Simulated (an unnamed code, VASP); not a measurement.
## Zr33Cu29 (liquid Cu47Zr53 at 1800 K): VASP beside the unnamed code

Aim: how closely do two programs agree when they are given the same cell, functional and k mesh? The cell is taken from a series of runs on this material, whose earlier steps may have relaxed, scaled, displaced or heated it; both programs get it as it stands.

Program: the unnamed code. Level of theory: plane waves, with VASP 6.6.1 beside it; PBE. Results are calculated unless marked as measured.

## Step 1: The structure

The cell holds 62 atoms: 29 Cu and 33 Zr. Its edges and angles: a = 10.698 Å, b = 10.698 Å, c = 10.698 Å, α = 90.0°, β = 90.0°, γ = 90.0°. As first built, before any earlier steps moved the atoms or strained the cell (in the runner's words): 62 atoms (29 Cu, 33 Zr) placed at random at 6.55 g/cm^3, melted at 2200 K for 10 ps at fixed volume with the Finnis-Sinclair Cu-Zr potential (Mendelev, file CuZr_mm.eam.fs of the LAMMPS distribution). Snapshot at the end of a hold of 10 ps at 1800 K and zero pressure.

## Step 2: VASP: single point, PBE

With cell and atoms fixed, the geometry can't cause a difference; cores, projectors, grids and the points listed under the comparison can.

Lines of VASP's logs that name or quote its potential files are left out.

File INCAR:

```
SYSTEM = Zr33Cu29
PREC = Accurate
ENCUT = 600
EDIFF = 1E-06
NELM = 120
ISMEAR = 1
SIGMA = 0.15
LREAL = Auto
ALGO = Normal
GGA = PE
NBANDS = 414
LASPH = .TRUE.
LORBIT = 11
LWAVE = .FALSE.
LCHARG = .FALSE.
ISIF = 2
GGA_COMPAT = .FALSE.
```

File POSCAR:

```
Zr33Cu29
1.0
   10.6980200000      0.0000000000      0.0000000000
    0.0000000000     10.6980200000      0.0000000000
    0.0000000000      0.0000000000     10.6980200000
Cu Zr
29 33
Direct
    0.0314600000      0.5581300000      0.4230100000
    0.5712300000      0.0086200000      0.6594700000
    0.8997100000      0.1451100000      0.9330600000
    0.1541300000      0.3957000000      0.4713200000
    0.8754500000      0.5462600000      0.0995000000
    0.7427000000      0.3692000000      0.6179200000
    0.2564700000      0.9992500000      0.9786600000
    0.5411400000      0.6253000000      0.2875100000
    0.4813600000      0.0145900000      0.9399500000
    0.5677300000      0.3940400000      0.6067300000
    0.7734300000      0.6322900000      0.5891400000
    0.4416600000      0.4829900000      0.4277600000
    0.8523900000      0.7112700000      0.3868800000
    0.9125200000      0.9393600000      0.0374000000
    0.5606100000      0.3090000000      0.3556800000
    0.9841900000      0.2910100000      0.5817800000
    0.8459200000      0.0360500000      0.5894700000
    0.9059000000      0.2495800000      0.3319100000
    0.6354200000      0.4814300000      0.0818600000
    0.6778500000      0.0472100000      0.0196200000
    0.9600700000      0.4985100000      0.6220700000
    0.5845600000      0.7643200000      0.7172700000
    0.1877900000      0.3507200000      0.7524900000
    0.2444200000      0.5778500000      0.3357800000
    0.2633000000      0.8914600000      0.6243100000
    0.2752500000      0.9906700000      0.2460200000
    0.5242600000      0.6316900000      0.5997500000
    0.1547100000      0.8324000000      0.3771600000
    0.4999000000      0.7999300000      0.2108500000
    0.6641300000      0.8783500000      0.4695700000
    0.3216200000      0.2409600000      0.2800300000
    0.8856300000      0.7052300000      0.8559000000
    0.2106400000      0.2625400000      0.9686000000
    0.8481900000      0.9745000000      0.3289300000
    0.1156200000      0.1080100000      0.4539100000
    0.7912200000      0.2643300000      0.1147900000
    0.9351400000      0.4008400000      0.8721600000
    0.2396400000      0.5812000000      0.6248000000
    0.0847500000      0.0729500000      0.7304700000
    0.5674300000      0.6751100000      0.0040100000
    0.0368800000      0.7172800000      0.1803400000
    0.3695200000      0.7650900000      0.7945800000
    0.7519200000      0.9467300000      0.8286600000
    0.4144900000      0.4628500000      0.8411600000
    0.0558400000      0.4019100000      0.2300900000
    0.4015100000      0.7678700000      0.4497400000
    0.2636700000      0.7753400000      0.1192100000
    0.6834000000      0.5176500000      0.8258700000
    0.1094300000      0.8572500000      0.9080300000
    0.7189700000      0.1772700000      0.5029800000
    0.7499400000      0.7680000000      0.1612100000
    0.5154100000      0.2630200000      0.0774500000
    0.1638300000      0.5278900000      0.9519600000
    0.3414100000      0.3139900000      0.5485800000
    0.0606500000      0.1248300000      0.1659500000
    0.6569800000      0.2208700000      0.8153700000
    0.3293400000      0.1568100000      0.7556000000
    0.4125800000      0.0525100000      0.4916800000
    0.3645900000      0.5113700000      0.1179800000
    0.9966700000      0.8245400000      0.5809200000
    0.5130400000      0.0524700000      0.2432500000
    0.8031900000      0.4602100000      0.3196600000
```

File KPOINTS:

```
Automatic mesh
0
Gamma
2 2 2
0 0 0
```

PAW data sets: Cu and Zr_sv (PBE family, release 64).

Run with:

```bash
> export OMP_NUM_THREADS=3
> mpirun -np 1 vasp_std
```

Numbers of over 12 decimals in the logs are rounded to 6 here.

The log of the run:

```text
[banner, memory and clock lines left out]
running    1 mpi-ranks, on    1 nodes
[...]
Offloading initialized ...    1 GPUs detected
[...]
LDA part: xc-table for (Slater+PW92), standard interpolation
 POSCAR, INCAR and KPOINTS ok, starting setup
[...]
entering main loop
       N       E                     dE             d eps       ncg     rms          rms(c)
DAV:   1     0.125997673800E+05    0.12600E+05   -0.32508E+05  6624   0.245E+03
DAV:   2     0.244568968022E+04   -0.10154E+05   -0.98217E+04  7280   0.714E+02
DAV:   3     0.872444436003E+02   -0.23584E+04   -0.22446E+04  7016   0.345E+02
DAV:   4    -0.316447864366E+03   -0.40369E+03   -0.36441E+03 10928   0.135E+02
[...]
DAV:  23    -0.369163985603E+03    0.24248E-05   -0.37473E-05  9568   0.462E-02    0.747E-03
DAV:  24    -0.369163985687E+03   -0.83986E-07   -0.10199E-05  7520   0.208E-02    0.515E-03
DAV:  25    -0.369163986586E+03   -0.89973E-06   -0.31497E-06  5152   0.150E-02
   1 F= -.36916399E+03 E0= -.36916219E+03  d E =-.537507E-02
```

From OUTCAR (step 2):

```text
  Total        3.6193700     -1.1517713    -24.0099250     -9.0843017      1.1591237      1.5947869
  in kB        4.7362362     -1.5071853    -31.4189140    -11.8875379      1.5168063      2.0869066
  external PRESSURE =      -9.3966210 kB  Pullay stress =       0.0000000 kB

 POSITION                                       TOTAL-FORCE (eV/Angst)
 -----------------------------------------------------------------------------------
      0.33656      5.97089      4.52537        -0.879050      2.027668     -0.432422
      6.11103      0.09222      7.05502         0.231833     -0.011014      1.294341
      9.62512      1.55239      9.98189         0.367685     -0.319037     -0.358195
      1.64889      4.23321      5.04219        -1.220675     -0.649844     -0.571371
      9.36558      5.84390      1.06445        -0.239780     -0.456779     -1.167329
      7.94542      3.94971      6.61052         8.467458      0.710126      1.135390
      2.74372     10.69000     10.46972         1.344711      1.744715      0.688810
      5.78913      6.68947      3.07579         1.368254     -2.532960      0.654025
      5.14960      0.15608     10.05560        -0.312885     -0.259921     -0.487500
      6.07359      4.21545      6.49081        -6.875261      1.229838     -0.357782
      8.27417      6.76425      6.30263        -0.092820      0.188786      0.278046
      4.72489      5.16704      4.57619        -0.184161      1.144697     -0.356508
      9.11889      7.60918      4.13885         0.328103      0.163275      0.038496
      9.76216     10.04929      0.40011        -0.489664     -0.302413      0.441336
[...]
-----------------------------------------------------------------------------------
    total drift:                               -0.004335     -0.013391      0.000735

  FREE ENERGIE OF THE ION-ELECTRON SYSTEM (eV)
  ---------------------------------------------------
  free  energy   TOTEN  =      -369.1639865864 eV

  energy  without entropy=     -369.1586115162  energy(sigma->0) =     -369.16219490

[... 3 further parts left out ...]
[key lines of the parts left out:]
E-fermi :   7.3881
```

The run ends at a pressure of -0.94 GPa, with forces up to 8.6 eV/Å.

## Step 3: unnamed code: single point, PBE

The unnamed code runs on its default PAW (the set named soft_2) files.

The same cell, functional, mesh and smearing now go to the unnamed code, which takes its cutoff from its data sets.

File input.yaml:

```yaml
crystal:
  lattice:
    - [10.69802, 0.0, 0.0]
    - [0.0, 10.69802, 0.0]
    - [0.0, 0.0, 10.69802]
  atoms:
    - { symbol: Cu, position: [0.03146, 0.55813, 0.42301] }
    - { symbol: Cu, position: [0.57123, 0.00862, 0.65947] }
    - { symbol: Cu, position: [0.89971, 0.14511, 0.93306] }
    - { symbol: Cu, position: [0.15413, 0.3957, 0.47132] }
    - { symbol: Cu, position: [0.87545, 0.54626, 0.0995] }
    - { symbol: Cu, position: [0.7427, 0.3692, 0.61792] }
    - { symbol: Cu, position: [0.25647, 0.99925, 0.97866] }
    - { symbol: Cu, position: [0.54114, 0.6253, 0.28751] }
    - { symbol: Cu, position: [0.48136, 0.01459, 0.93995] }
    - { symbol: Cu, position: [0.56773, 0.39404, 0.60673] }
    - { symbol: Cu, position: [0.77343, 0.63229, 0.58914] }
    - { symbol: Cu, position: [0.44166, 0.48299, 0.42776] }
    - { symbol: Cu, position: [0.85239, 0.71127, 0.38688] }
    - { symbol: Cu, position: [0.91252, 0.93936, 0.0374] }
    - { symbol: Cu, position: [0.56061, 0.309, 0.35568] }
    - { symbol: Cu, position: [0.98419, 0.29101, 0.58178] }
    - { symbol: Cu, position: [0.84592, 0.03605, 0.58947] }
    - { symbol: Cu, position: [0.9059, 0.24958, 0.33191] }
    - { symbol: Cu, position: [0.63542, 0.48143, 0.08186] }
    - { symbol: Cu, position: [0.67785, 0.04721, 0.01962] }
    - { symbol: Cu, position: [0.96007, 0.49851, 0.62207] }
    - { symbol: Cu, position: [0.58456, 0.76432, 0.71727] }
    - { symbol: Cu, position: [0.18779, 0.35072, 0.75249] }
    - { symbol: Cu, position: [0.24442, 0.57785, 0.33578] }
    - { symbol: Cu, position: [0.2633, 0.89146, 0.62431] }
    - { symbol: Cu, position: [0.27525, 0.99067, 0.24602] }
    - { symbol: Cu, position: [0.52426, 0.63169, 0.59975] }
    - { symbol: Cu, position: [0.15471, 0.8324, 0.37716] }
    - { symbol: Cu, position: [0.4999, 0.79993, 0.21085] }
    - { symbol: Zr, position: [0.66413, 0.87835, 0.46957] }
    - { symbol: Zr, position: [0.32162, 0.24096, 0.28003] }
    - { symbol: Zr, position: [0.88563, 0.70523, 0.8559] }
    - { symbol: Zr, position: [0.21064, 0.26254, 0.9686] }
    - { symbol: Zr, position: [0.84819, 0.9745, 0.32893] }
    - { symbol: Zr, position: [0.11562, 0.10801, 0.45391] }
    - { symbol: Zr, position: [0.79122, 0.26433, 0.11479] }
    - { symbol: Zr, position: [0.93514, 0.40084, 0.87216] }
    - { symbol: Zr, position: [0.23964, 0.5812, 0.6248] }
    - { symbol: Zr, position: [0.08475, 0.07295, 0.73047] }
    - { symbol: Zr, position: [0.56743, 0.67511, 0.00401] }
    - { symbol: Zr, position: [0.03688, 0.71728, 0.18034] }
    - { symbol: Zr, position: [0.36952, 0.76509, 0.79458] }
    - { symbol: Zr, position: [0.75192, 0.94673, 0.82866] }
    - { symbol: Zr, position: [0.41449, 0.46285, 0.84116] }
    - { symbol: Zr, position: [0.05584, 0.40191, 0.23009] }
    - { symbol: Zr, position: [0.40151, 0.76787, 0.44974] }
    - { symbol: Zr, position: [0.26367, 0.77534, 0.11921] }
    - { symbol: Zr, position: [0.6834, 0.51765, 0.82587] }
    - { symbol: Zr, position: [0.10943, 0.85725, 0.90803] }
    - { symbol: Zr, position: [0.71897, 0.17727, 0.50298] }
    - { symbol: Zr, position: [0.74994, 0.768, 0.16121] }
    - { symbol: Zr, position: [0.51541, 0.26302, 0.07745] }
    - { symbol: Zr, position: [0.16383, 0.52789, 0.95196] }
    - { symbol: Zr, position: [0.34141, 0.31399, 0.54858] }
    - { symbol: Zr, position: [0.06065, 0.12483, 0.16595] }
    - { symbol: Zr, position: [0.65698, 0.22087, 0.81537] }
    - { symbol: Zr, position: [0.32934, 0.15681, 0.7556] }
    - { symbol: Zr, position: [0.41258, 0.05251, 0.49168] }
    - { symbol: Zr, position: [0.36459, 0.51137, 0.11798] }
    - { symbol: Zr, position: [0.99667, 0.82454, 0.58092] }
    - { symbol: Zr, position: [0.51304, 0.05247, 0.24325] }
    - { symbol: Zr, position: [0.80319, 0.46021, 0.31966] }
kpoints:
  mp_grid: { grid: [2, 2, 2] }
hamiltonian:
  xc: pbe
scf:
  occupations: { method: cold, width: 0.15 }
output:
  forces: true
  stress: true
  populations: intrinsic
  dos:
    method: { smearing: { sigma: 0.1 } }
    de: 0.1
    projected: { site_lists: { Cu: [Cu], Zr: [Zr] } }
  eigenvalues: true
  write_density: true
  write_potential: true
  volumetric_format: npy
```

Run with:

```bash
> dft run input.yaml --threads 8 --pin off --max-ram 15872MiB --backend cpu --events-out ev --progress --plain --runs-dir out
```

The log of the run:

```text
Engine: dft, x86_64-unknown-linux-gnu
Pseudopotentials: kind: paw
Pseudopotential: Cu, paw, valence charge 19, recommended cutoff 420 eV (normal), Cu.paw
Pseudopotential: Zr, paw, valence charge 12, recommended cutoff 420 eV (normal), Zr.paw
Functional definition: PBE
  parameter kappa = 0.804
  parameter beta = 0.066725
  exchange = pbe_x(kappa = kappa, mu = beta*pi^2/3)
  correlation = pbe_c(beta = beta)
Crystal: 62 atoms, lattice volume = 1224.363 Å³
Basis set: ecut = 420 eV, 23847 PW (Γ), exchange–correlation on 144×144×144 points (8 copies of the dense FFT grid, shifted against one another)
Bands: 569, of which v1, the nominal top of the filled ones, is band 474 counted from 1 (473 counted from 0)
Symmetry: 1 space group operations
Space group: P1 (ITA 1), of the structure as read, at distance tolerance 1.1e-4 Å
k-points: 8
Non-local potential: Cu, projectors of the file, l = 0: 3, l = 1: 2, l = 2: 3, l = 3: 1
Non-local potential: Zr, projectors of the file, l = 0: 3, l = 1: 2, l = 2: 2, l = 3: 2
PAW form: soft (Blöchl's): semilocal exchange-correlation on the pseudo side does not see the compensation charge
PAW one-centre angular grid: Cu, 590 points (default); XC on 64 Gauss nodes
PAW one-centre angular grid: Zr, 590 points (default); XC on 64 Gauss nodes
Initial density: superposition of atomic densities (neutral atoms: chi_scale 0, normalization atom), corrected by the library's trained network
Initial wavefunctions: pseudopotential atomic-orbital guess
Functional: x = pbe(κ = 0.804, μ = 0.219515), c = pbe(β = 0.066725)
SCF iter   1: F=—  HF=-330176.866584 eV  |F-HF|=—  |Δ(HF+E_count)|=         —  Δρ=6.05e-3  dr2=2.21e0  ethr=1.77e-3  ⟨swp⟩=5.0  Hψ=14316  notcnv=0
preconditioner: auto → Kerker (q_TF=auto, 2.614 Å⁻¹)  [metal: Δε(μ)=0.012 eV  Ē_g=4.438 eV  σ=0.150 eV  W_gap=0.05  n_scr=364 (ndim 8)  ℏωp=22.5 eV  f_vac=0.000  D(μ)=69.19/eV (n_scr^D=690)]
SCF iter   2: F=—  HF=-330176.796063 eV  |F-HF|=—  |Δ(HF+E_count)|=   7.05e-2  S|Δr|=    0.00e0  Δρ=3.01e-3  dr2=5.52e-1  ethr=2.34e-4  ⟨swp⟩=1.0  Hψ=5240  notcnv=0
SCF iter   3: F=—  HF=-330176.773039 eV  |F-HF|=—  |Δ(HF+E_count)|=   2.30e-2  S|Δr|=    0.00e0  Δρ=1.87e-3  dr2=4.34e-2  ethr=5.83e-5  ⟨swp⟩=2.0  Hψ=4291  notcnv=0
SCF iter   4: F=—  HF=-330176.767396 eV  |F-HF|=—  |Δ(HF+E_count)|=   5.64e-3  S|Δr|=    0.00e0  Δρ=5.71e-4  dr2=5.46e-3  ethr=4.59e-6  ⟨swp⟩=2.0  Hψ=7639  notcnv=0
SCF iter   5: F=—  HF=-330176.766785 eV  |F-HF|=—  |Δ(HF+E_count)|=   6.12e-4  S|Δr|=    0.00e0  Δρ=1.34e-4  dr2=3.47e-4  ethr=5.77e-7  ⟨swp⟩=2.0  Hψ=5554  notcnv=0
SCF iter   6: F=—  HF=-330176.766834 eV  |F-HF|=—  |Δ(HF+E_count)|=   4.92e-5  S|Δr|=    0.00e0  Δρ=1.11e-4  dr2=1.19e-4  ethr=3.66e-8  ⟨swp⟩=2.1  Hψ=7708  notcnv=0
SCF iter   7: F=—  HF=-330176.766798 eV  |F-HF|=—  |Δ(HF+E_count)|=   3.61e-5  S|Δr|=    0.00e0  Δρ=4.50e-5  dr2=2.38e-5  ethr=1.25e-8  ⟨swp⟩=2.0  Hψ=7679  notcnv=0
SCF iter   8: F=—  HF=-330176.768560 eV  |F-HF|=—  |Δ(HF+E_count)|=   1.76e-3  S|Δr|=    0.00e0  Δρ=1.22e-5  dr2=3.86e-6  ethr=2.52e-9  ⟨swp⟩=2.0  Hψ=7854  notcnv=0
SCF iter   9: F=—  HF=-330176.768559 eV  |F-HF|=—  |Δ(HF+E_count)|=   1.97e-7  S|Δr|=    0.00e0  Δρ=9.31e-6  dr2=1.02e-6  ethr=4.08e-10  ⟨swp⟩=2.0  Hψ=7704  notcnv=0
SCF iter  10: F=—  HF=-330176.768559 eV  |F-HF|=—  |Δ(HF+E_count)|=   1.60e-7  S|Δr|=    0.00e0  Δρ=4.02e-6  dr2=2.43e-7  ethr=1.08e-10  ⟨swp⟩=2.0  Hψ=7683  notcnv=0
SCF iter  11: F=-330176.768559 eV  HF=-330176.768559 eV  |F-HF|=3.80e-8  |Δ(HF+E_count)|=   2.54e-8  S|Δr|=    0.00e0  Δρ=1.54e-6  dr2=4.47e-8  ethr=1.06e-11  ⟨swp⟩=11.6  Hψ=27123  notcnv=0
SCF 1 converged in 11 iterations: F = -330176.768559 eV  dr2 = 4.47e-8
  greatest PAW one-centre occupation: 1.000 electrons in one spin orbital (limit 2), on the Cu atom at site 9 (counted from 0), in its partial waves of l = 0
SCF converged after 11 iterations
Stability not checked: this state was not tested for a lower state beside it, because cold or Methfessel-Paxton smearing, or corrected tetrahedra, fill the levels in a way that the test cannot read (fill_not_monotonic; see scf.lower_state_search)
Free energy (F): -330176.768559 eV
Harris-Foulkes:  -330176.768559 eV  (|F-HF|=3.80e-8)
Internal energy: -330176.767725 eV  (E = F + TS)
E sigma→0 (E₀):  -330176.768281 eV
Entropy (-TS):   -0.000834 eV (-0.013 meV/atom)
Fermi energy:    13.101241 eV
Step filling:    the computed levels leave a gap of 0.0025 eV = 0.0 smearing widths at the electron count; against every level under it full and every level over it empty, smearing changes F+E_penalty+E_count by +5.481 meV and its σ→0 estimate by +5.759 meV
--- Per-component energies (eV) ---
  E_band       = -16132.181946
  E_kinetic    = 19641.762704
  E_local      = -188042.241259  (includes V_loc(G=0)·N_el)
  E_nonlocal   = 13883.404750
  E_hartree    = 81821.814487
  E_xc         = -7906.552517
[...]
k-point 7: bands = [... 470 lower, 13.0317, 13.0412, 13.0651, 13.0899, 13.1041, 13.1321, 13.1586, 13.1907, ... 91 higher]
--- intrinsic populations: 62 sites ---
  site symbol       q [e]
     0     Cu     18.8517
     1     Cu     18.7319
     2     Cu     18.7525
     3     Cu     18.7474
     4     Cu     18.6216
     5     Cu     18.7940
     6     Cu     18.6561
     7     Cu     18.8224
     8     Cu     18.8167
     9     Cu     18.8054
    10     Cu     18.8993
    11     Cu     18.8074
    12     Cu     18.7710
    13     Cu     18.7259
    14     Cu     18.7309
    15     Cu     18.8145
    16     Cu     18.6393
    17     Cu     18.6336
    18     Cu     18.6311
    19     Cu     18.7282
    20     Cu     18.8901
    21     Cu     18.7315
    22     Cu     18.5991
    23     Cu     18.7620
[...]
54     Zr     12.1730
    55     Zr     12.0734
    56     Zr     12.2782
    57     Zr     12.2280
    58     Zr     12.2273
    59     Zr     12.1094
    60     Zr     12.1827
    61     Zr     12.2965
  spilling = -0.000000 (of n_electrons = 947.000000)
```

It took 2 min on 8 threads of Intel Xeon Platinum 8259CL at 2.50GHz (Skylake/Cascade Lake), shared host; peak memory 11 GiB.

The column dr2 measures how far the density is from self-consistency, as an energy; F and HF (Harris–Foulkes) agree once it is small.

## Step 4: Comparison

Known differences besides the potentials themselves: cold smearing in the unnamed code, first-order Methfessel-Paxton in VASP; the data sets hold 947 valence electrons in the unnamed code (on its default PAW (the set named soft_2) files) and 715 in VASP; the cutoff is 420 eV in the unnamed code and 600 eV in VASP (PREC = Accurate, projectors in real space). Total energies have different zeros and are not compared.

Compared:

```csv
quantity,unnamed code,VASP,difference
pressure (GPa),-1.14,-0.94,-0.20
```

Forces on 8 of the 62 atoms, those with the largest forces and the largest differences (eV/Å; atoms numbered as in POSCAR):

| atom | unnamed code x, y, z | VASP x, y, z |
| --- | --- | --- |
| Cu6 | 8.430, 0.698, 1.131 | 8.467, 0.710, 1.135 |
| Cu10 | -6.830, 1.228, -0.363 | -6.875, 1.230, -0.358 |
| Cu17 | 2.434, -1.680, 1.751 | 2.472, -1.730, 1.786 |
| Cu22 | 3.069, 3.062, 2.493 | 3.090, 3.064, 2.487 |
| Cu27 | -1.239, -4.027, -2.228 | -1.234, -4.029, -2.216 |
| Zr40 | -1.071, 2.938, -1.201 | -1.086, 2.962, -1.222 |
| Zr49 | -1.586, -1.419, -1.054 | -1.617, -1.465, -1.075 |
| Zr50 | -2.397, 0.710, -1.995 | -2.443, 0.715, -2.041 |

The forces differ by 15 meV/Å r.m.s., which is 1.1 % of the r.m.s. force of 1.360 eV/Å (both taken over all components).

## Step 5: Outcome

```yaml
r_m_s_force_difference_single_point_pbe: 1.1 % of the r.m.s. force
```

The r.m.s. force difference is 1.1 % of the r.m.s. force (single point, PBE), within the 3 % picked in this series as the mark of a large difference. The data sets hold unlike numbers of valence electrons (947 in the unnamed code and 715 in VASP), so part of the differences may come from the potentials. How closely two codes agree says nothing of how well the functional describes the real material.

[Lines on the potential files, build, host, timing and source positions are cut from VASP's logs without a mark.]

[Logs are printed without paths, hosts, clocks, repeated set-up lines and the standing remarks that a program may print on its own settings, such as how far it seeks lower states.]

[Hosts, paths, dates, database ids (printed as entryN), source tags and the programs' standing remarks are cut or masked in the printed files.]

[VASP runs that did not converge can be left out without a line of their own.]
